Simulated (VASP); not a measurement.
All values below come from LDA (Ceperley-Alder, Perdew-Zunger), VASP's LDA PAW potentials (set 64) (plane waves; VASP).

VASP ran on this input.

File KPOINTS:
```
Automatic
0
gamma
 7 7 7
0 0 0
```

### INCAR
```
# general
SYSTEM  = CdTe
PREC    = Accurate
ENCUT   = 400
LREAL   = .FALSE.   # projection in real space or not
LASPH   = .TRUE.

# electronic loop
EDIFF   = 1E-8
NELM    = 100   # most electronic steps
ALGO    = Normal   # blocked Davidson
LMAXMIX = 4   # l cut-off of mixed one-centre charges

# smearing
ISMEAR  = 0   # Gaussian
SIGMA   = 0.05

# ions
IBRION  = 1   # quasi-Newton
NSW     = 30   # most ionic steps
ISIF    = 2   # forces and stress, cell fixed
EDIFFG  = -0.001

# output
LWAVE   = .FALSE.
LCHARG  = .FALSE.
```

File POSCAR:
```
CdTe
1.0
  0.0000000000   3.2028670765   3.2028670765
  3.2028670765   0.0000000000   3.2028670765
  3.2028670765   3.2028670765   0.0000000000
Cd Te
1 1
Cartesian
  0.0000000000   0.0000000000   0.0000000000
  1.6014335383   1.6014335383   1.6014335383
```

POTCAR, in this order: Cd Te (LDA.64 set). Program: vasp_std.

The resulting files:

OSZICAR:
```
       N       E                     dE             d eps       ncg     rms          rms(c)
DAV:   1     0.942252175588E+02    0.94225E+02   -0.73429E+03   520   0.977E+02
DAV:   2    -0.266029618691E+01   -0.96886E+02   -0.93832E+02   590   0.267E+02
DAV:   3    -0.625487660780E+01   -0.35946E+01   -0.35889E+01   635   0.545E+01
DAV:   4    -0.629058255693E+01   -0.35706E-01   -0.35703E-01   730   0.470E+00
DAV:   5    -0.629066689666E+01   -0.84340E-04   -0.84340E-04   630   0.217E-01    0.633E+00
DAV:   6    -0.607188874129E+01    0.21878E+00   -0.45857E-01   575   0.957E+00    0.504E+00
DAV:   7    -0.604935181410E+01    0.22537E-01   -0.10815E-01   595   0.252E+00    0.181E+00
DAV:   8    -0.604734032063E+01    0.20115E-02   -0.10732E-02   535   0.150E+00    0.502E-01
DAV:   9    -0.604705543160E+01    0.28489E-03   -0.82018E-04   605   0.349E-01    0.137E-01
DAV:  10    -0.604704273548E+01    0.12696E-04   -0.99132E-05   573   0.973E-02    0.569E-02
DAV:  11    -0.604704617462E+01   -0.34391E-05   -0.21825E-05   607   0.496E-02    0.279E-02
DAV:  12    -0.604704541869E+01    0.75593E-06   -0.18959E-06   571   0.138E-02    0.142E-02
DAV:  13    -0.604704538613E+01    0.32564E-07   -0.79952E-07   555   0.578E-03    0.583E-03
DAV:  14    -0.604704537355E+01    0.12579E-07   -0.44447E-08   585   0.179E-03    0.275E-03
DAV:  15    -0.604704537090E+01    0.26439E-08   -0.61951E-09   295   0.616E-04
   1 F= -.60470454E+01 E0= -.60470454E+01  d E =-.604705E+01
```

### OUTCAR
```
------------------------ aborting loop because EDIFF is reached ----------------------------------------
  FORCE on cell =-STRESS in cart. coord.  units (eV):
  Direction    XX          YY          ZZ          XY          YZ          ZX
  --------------------------------------------------------------------------------------
  Total        0.0100517      0.0100517      0.0100517      0.0000000      0.0000000      0.0000000
  in kB        0.2450764      0.2450764      0.2450764      0.0000000      0.0000000      0.0000000
  external PRESSURE =       0.2450764 kB  Pullay stress =       0.0000000 kB
  volume of cell :       65.71
      direct lattice vectors                 reciprocal lattice vectors
     0.000000000  3.202867077  3.202867077    -0.156110131  0.156110131  0.156110131
     3.202867077  0.000000000  3.202867077     0.156110131 -0.156110131  0.156110131
     3.202867077  3.202867077  0.000000000     0.156110131  0.156110131 -0.156110131
  FREE ENERGIE OF THE ION-ELECTRON SYSTEM (eV)
  ---------------------------------------------------
  free  energy   TOTEN  =        -6.0470453709 eV

  energy  without entropy=       -6.0470453709  energy(sigma->0) =       -6.04704537

 reached required accuracy - stopping structural energy minimisation
```
(Selected blocks of OUTCAR.)

The compound is CdTe in the zinc blende structure. It was relaxed first. The start is the result of an earlier pass.
